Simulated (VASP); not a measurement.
Calculation: SCAN meta-GGA, VASP's PBE PAW potentials (set 64) (plane waves; VASP).

Input for VASP

### KPOINTS
```
Automatic mesh
0
Gamma
7 7 4
0 0 0
```

POSCAR:
```
PbI2
1
    4.5988473314     0.0000000000     0.0000000000
   -2.2994236657     3.9827189111     0.0000000000
    0.0000000000     0.0000000000     7.1315544671
Pb I
1 2
Direct
  0.0000000000   0.0000000000   0.0000000000
  0.3333330000   0.6666670000   0.2619099593
  0.6666670000   0.3333330000   0.7380900407
```

INCAR:
```
ALGO=Normal
CSHIFT=0.1
EDIFF=1E-7
ENCUT=400
ISMEAR=0
LASPH=.True.
LCHARG=.False.
LMAXMIX=4
LMIXTAU=.True.
LOPTICS=.True.
LPEAD=.True.
LREAL=.False.
LWAVE=.False.
METAGGA=SCAN
NBANDS=54
NEDOS=1001
NELM=100
PREC=Accurate
SIGMA=0.01
SYSTEM=PbI2
```

POTCAR, in this order: Pb_d I (PBE.64 set). Program: vasp_std.

Output of the run:

**OUTCAR**
```
 ion  position               nearest neighbor table
   1  0.000  0.000  0.000-   2 3.25   3 3.25   3 3.25   2 3.25   3 3.25   2 3.25
   2  0.333  0.667  0.262-   1 3.25   1 3.25   1 3.25
   3  0.667  0.333  0.738-   1 3.25   1 3.25   1 3.25
  LATTYP: Found a hexagonal cell.
 ALAT       =     4.5988473314
 C/A-ratio  =     1.5507265089
 Subroutine PRICEL returns:
 Original cell was already a primitive cell.
 Subroutine GETGRP returns: Found 12 space group operations
The static configuration has the point symmetry D_3d.
The dynamic configuration has the point symmetry D_3d.
 Subroutine INISYM returns: Found 12 space group operations
 Subroutine IBZKPT returns following result:
 Found     28 irreducible k-points:

 Following reciprocal coordinates:
            Coordinates               Weight
  0.000000  0.000000  0.000000      1.000000
  0.142857 -0.000000  0.000000      6.000000
  0.285714  0.000000  0.000000      6.000000
  0.428571 -0.000000  0.000000      6.000000
  0.142857  0.142857  0.000000      6.000000
  0.285714  0.142857  0.000000     12.000000
  0.428571  0.142857  0.000000      6.000000
...
```

**OSZICAR**
```
       N       E                     dE             d eps       ncg     rms          rms(c)
DAV:   1     0.852371576601E+02    0.85237E+02   -0.84082E+03  3024   0.378E+02
DAV:   2    -0.132082444816E+03   -0.21732E+03   -0.19658E+03  3216   0.132E+02
DAV:   3    -0.156148542920E+03   -0.24066E+02   -0.23530E+02  3632   0.504E+01
DAV:   4    -0.156924857868E+03   -0.77631E+00   -0.77507E+00  3808   0.943E+00
DAV:   5    -0.156953637684E+03   -0.28780E-01   -0.28777E-01  4272   0.188E+00    0.268E+00
DAV:   6    -0.153877822404E+03    0.30758E+01   -0.18535E+00  4224   0.926E+00    0.228E+00
DAV:   7    -0.151292995701E+03    0.25848E+01   -0.33245E-01  3332   0.280E+00    0.156E+00
DAV:   8    -0.151054879856E+03    0.23812E+00   -0.25973E-01  3246   0.206E+00    0.276E-01
DAV:   9    -0.150964056066E+03    0.90824E-01   -0.28652E-01  3108   0.201E+00    0.378E-01
DAV:  10    -0.151028938098E+03   -0.64882E-01   -0.33539E-02  3186   0.682E-01    0.169E-01
DAV:  11    -0.151094935665E+03   -0.65998E-01   -0.28741E-02  3108   0.631E-01    0.676E-02
DAV:  12    -0.151076623602E+03    0.18312E-01   -0.37295E-02  3336   0.720E-01    0.101E-01
DAV:  13    -0.151089812437E+03   -0.13189E-01   -0.62856E-03  3284   0.254E-01    0.448E-02
DAV:  14    -0.151095219889E+03   -0.54075E-02   -0.33996E-03  3312   0.216E-01    0.317E-02
DAV:  15    -0.151097105765E+03   -0.18859E-02   -0.98312E-04  3226   0.134E-01    0.170E-02
DAV:  16    -0.151097299018E+03   -0.19325E-03   -0.35558E-04  3546   0.746E-02    0.143E-02
DAV:  17    -0.151097359869E+03   -0.60851E-04   -0.55832E-05  3262   0.271E-02    0.104E-02
DAV:  18    -0.151097360091E+03   -0.22136E-06   -0.26167E-06  4242   0.346E-03    0.110E-02
DAV:  19    -0.151097333997E+03    0.26094E-04   -0.10325E-05  3246   0.118E-02    0.148E-02
DAV:  20    -0.151097344813E+03   -0.10816E-04   -0.74802E-06  3318   0.929E-03    0.151E-02
DAV:  21    -0.151097358653E+03   -0.13840E-04   -0.12368E-05  3222   0.141E-02    0.283E-02
DAV:  22    -0.151097357007E+03    0.16463E-05   -0.22556E-06  3292   0.559E-03    0.286E-02
DAV:  23    -0.151097359048E+03   -0.20412E-05   -0.14466E-07  3688   0.133E-03    0.283E-02
DAV:  24    -0.151097359123E+03   -0.74937E-07   -0.82285E-09  2986   0.366E-04
   1 F= -.15109736E+03 E0= -.15109736E+03  d E =-.137354E-15
 imaginary and real dielectric function
```

OUTCAR:
```
------------------------ aborting loop because EDIFF is reached ----------------------------------------
  FORCE on cell =-STRESS in cart. coord.  units (eV):
  Direction    XX          YY          ZZ          XY          YZ          ZX
  --------------------------------------------------------------------------------------
  Total       -0.0000664     -0.0000664      0.0323191     -0.0000000      0.0000000      0.0000000
  in kB       -0.0008147     -0.0008147      0.3964214     -0.0000000      0.0000000      0.0000000
  external PRESSURE =       0.1315973 kB  Pullay stress =       0.0000000 kB
  volume of cell :      130.62
      direct lattice vectors                 reciprocal lattice vectors
     4.598847331  0.000000000  0.000000000     0.217445792  0.125542377  0.000000000
    -2.299423666  3.982718911  0.000000000     0.000000000  0.251084754  0.000000000
     0.000000000  0.000000000  7.131554467     0.000000000  0.000000000  0.140221884
 POSITION                                       TOTAL-FORCE (eV/Angst)
 -----------------------------------------------------------------------------------
      0.00000      0.00000      0.00000        -0.000000      0.000000      0.000000
     -0.00000      2.65515      1.86783         0.000000      0.000000     -0.017990
      2.29943      1.32757      5.26373        -0.000000      0.000000      0.017990
 -----------------------------------------------------------------------------------
    total drift:                                0.000000     -0.000000      0.000000
  FREE ENERGIE OF THE ION-ELECTRON SYSTEM (eV)
  ---------------------------------------------------
  free  energy   TOTEN  =      -151.0973591230 eV

  energy  without entropy=     -151.0973591230  energy(sigma->0) =     -151.09735912

 plasma frequency squared (from intraband transitions) (eV^2)
  --------------------------------------------------------------------------------------
       0.000       0.000       0.000
       0.000       0.000       0.000
       0.000       0.000       0.000

 plasma frequency squared (from interband transitions, int dw w eps(2)(w)) (eV^2)
  --------------------------------------------------------------------------------------
     252.527       0.000      -0.000      -0.000      -0.000      -0.000
      -0.000       0.000     252.527       0.000      -0.000       0.000
      -0.000       0.000      -0.000      -0.000     252.405       0.000
```
(Selected blocks of OUTCAR.)

The dielectric response may not be converged in the k-mesh; for small gaps it tends to come out too large.

The structure comes from a measured PbI2 entry (P-3m1) of the Crystallography Open Database, whose conditions weren't checked. It was relaxed first.
